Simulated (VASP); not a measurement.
A convergence study with VASP on MnO₂ (rutile): one setting is varied, all else stays as given below, so the limit is that of these other settings. The cell's lengths are 1 % over those of the tabulated start and one atom is moved, so it is off equilibrium.

```
MnO2
1.0
    4.44400     0.00000     0.00000
    0.00000     4.44400     0.00000
    0.00000     0.00000     2.89870
Mn O
2 4
Direct
  0.00000   0.00000   0.00000
  0.50000   0.50000   0.50000
  0.30500   0.30500   0.00000
  0.80500   0.19500   0.50000
  0.19500   0.80500   0.50000
  0.70864   0.69500   0.00000
```
Starting moments (μB, in the order of the record's atoms Mn Mn O O O O): 3.0 -3.0 0.0 0.0 0.0 0.0.

Computed with PBE GGA, VASP's PBE PAW potentials (set 64) (plane waves; VASP). The tightest run used: 1000 eV cut-off, 6×6×9 Γ-centred mesh, Gaussian smearing of 0.050 eV, potentials Mn_pv O.

The reference is ENCUT = 1000, which took about 10 core-minutes. Times come from single runs on busy shared machines, so they are rough: good to a factor of about 2.

### Question
Of the settings ENCUT = 250; ENCUT = 300; ENCUT = 350; ENCUT = 400; ENCUT = 450; ENCUT = 500; ENCUT = 550; ENCUT = 600; ENCUT = 650; ENCUT = 700; ENCUT = 750; ENCUT = 800; ENCUT = 850; ENCUT = 1000, which is the lowest that keeps the difference from the reference in E (eV/atom) within 0.002 from there on, and what does it cost?

### Answer
ENCUT = 650; its cost over the reference is within a factor of 2.
```csv
setting,difference in E (eV/atom),cost over the reference
ENCUT = 250,0.1964,about 1/9
ENCUT = 300,0.0947,about 1/6
ENCUT = 350,0.0288,about 1/5
ENCUT = 400,0.0081,about 1/4
ENCUT = 450,0.0019,about 1/3
ENCUT = 500,0.0043,about 1/3
ENCUT = 550,0.0038,about 1/2
ENCUT = 600,0.0026,about 1/2
ENCUT = 650,0.0017,within a factor of 2
ENCUT = 700,0.0008,within a factor of 2
ENCUT = 750,0.0004,within a factor of 2
ENCUT = 800,0.0000,within a factor of 2
ENCUT = 850,0.0000,within a factor of 2
ENCUT = 1000,0.0000,reference
```

Left out are rungs that failed or repeat a setting and relaxations that didn't move; long series are thinned to 24 rows.

The compound is MnO2 in the rutile structure. The cell was not relaxed at this level, it is distorted from the ideal structure. The spin order is the one that the start imposed; others were not tried in this run.
